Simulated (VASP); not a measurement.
Calculation: PBE GGA, VASP's PBE PAW potentials (set 64) (plane waves; VASP 6.6.1).

A VASP calculation is set up with these files.

INCAR:
```
SYSTEM = ZrSi2
PREC = Accurate
ENCUT = 300
EDIFF = 1E-6
NELM = 100
ALGO = Normal
LREAL = .FALSE.
LASPH = .TRUE.
ISMEAR = 0
SIGMA = 0.1
GGA = PE
LMAXMIX = 4
LWAVE = .FALSE.
LCHARG = .FALSE.
ISIF = 2
```

File POSCAR:
```
ZrSi2
1
    1.8417400000    -7.4355700000     0.0000000000
    1.8417400000     7.4355700000     0.0000000000
    0.0000000000     0.0000000000     3.6732500000
Zr Si
2 4
Direct
  0.8940900000   0.1059100000   0.7500000000
  0.1059100000   0.8940900000   0.2500000000
  0.4485400000   0.5514600000   0.2500000000
  0.5514600000   0.4485400000   0.7500000000
  0.2502500000   0.7497500000   0.7500000000
  0.7497500000   0.2502500000   0.2500000000
```

File KPOINTS:
```
Automatic
0
gamma
  7 7 7
```

POTCAR, in this order: Zr_sv Si (PBE.64 set). Program: vasp_std.

The run wrote:

### OSZICAR
```
       N       E                     dE             d eps       ncg     rms          rms(c)
DAV:   1     0.187386452941E+03    0.18739E+03   -0.14991E+04  3176   0.103E+03
DAV:   2    -0.269947321507E+02   -0.21438E+03   -0.21169E+03  3704   0.294E+02
DAV:   3    -0.438435921964E+02   -0.16849E+02   -0.16754E+02  5784   0.594E+01
DAV:   4    -0.443374502515E+02   -0.49386E+00   -0.49343E+00  3880   0.114E+01
DAV:   5    -0.443557903666E+02   -0.18340E-01   -0.18339E-01  5016   0.175E+00    0.233E+01
DAV:   6    -0.427626783268E+02    0.15931E+01   -0.70571E+00  3824   0.131E+01    0.957E+00
DAV:   7    -0.427052388274E+02    0.57439E-01   -0.69961E-01  4944   0.403E+00    0.299E+00
DAV:   8    -0.426926539905E+02    0.12585E-01   -0.72083E-02  3864   0.153E+00    0.732E-01
DAV:   9    -0.426923789623E+02    0.27503E-03   -0.62331E-03  4704   0.494E-01    0.242E-01
DAV:  10    -0.426923662021E+02    0.12760E-04   -0.70713E-04  4040   0.160E-01    0.893E-02
DAV:  11    -0.426923836287E+02   -0.17427E-04   -0.14635E-04  4560   0.907E-02    0.173E-02
DAV:  12    -0.426923809761E+02    0.26526E-05   -0.81916E-06  4096   0.208E-02    0.749E-03
DAV:  13    -0.426923801800E+02    0.79609E-06   -0.16259E-06  2808   0.825E-03
   1 F= -.42692380E+02 E0= -.42690600E+02  d E =-.356025E-02
```

**OUTCAR**
```
------------------------ aborting loop because EDIFF is reached ----------------------------------------
  FORCE on cell =-STRESS in cart. coord.  units (eV):
  Direction    XX          YY          ZZ          XY          YZ          ZX
  --------------------------------------------------------------------------------------
  Total        0.3582672      0.0393748      0.2687542      0.0000000      0.0000000      0.0000000
  in kB        5.7055119      0.6270547      4.2799896      0.0000000      0.0000000      0.0000000
  external PRESSURE =       3.5375187 kB  Pullay stress =       0.0000000 kB
  volume of cell :      100.61
      direct lattice vectors                 reciprocal lattice vectors
     1.841740000 -7.435570000  0.000000000     0.271482403 -0.067244340  0.000000000
     1.841740000  7.435570000  0.000000000     0.271482403  0.067244340  0.000000000
     0.000000000  0.000000000  3.673250000     0.000000000  0.000000000  0.272238481
 POSITION                                       TOTAL-FORCE (eV/Angst)
 -----------------------------------------------------------------------------------
      1.84174     -5.86057      2.75494         0.000000     -0.023176      0.000000
      1.84174      5.86057      0.91831         0.000000      0.023176     -0.000000
      1.84174      0.76527      0.91831         0.000000      0.183164     -0.000000
      1.84174     -0.76527      2.75494         0.000000     -0.183164     -0.000000
      1.84174      3.71407      2.75494         0.000000      0.021763     -0.000000
      1.84174     -3.71407      0.91831         0.000000     -0.021763     -0.000000
 -----------------------------------------------------------------------------------
    total drift:                                0.000000     -0.000000      0.000000
  FREE ENERGIE OF THE ION-ELECTRON SYSTEM (eV)
  ---------------------------------------------------
  free  energy   TOTEN  =       -42.6923801800 eV

  energy  without entropy=      -42.6888199275  energy(sigma->0) =      -42.69060005
```
(Selected blocks of OUTCAR.)

At this cut-off the stress carries a Pulay error, which pulls relaxed volumes low.

The structure comes from a computed database's ZrSi2 entry (Cmcm). The cell was not relaxed at this level.
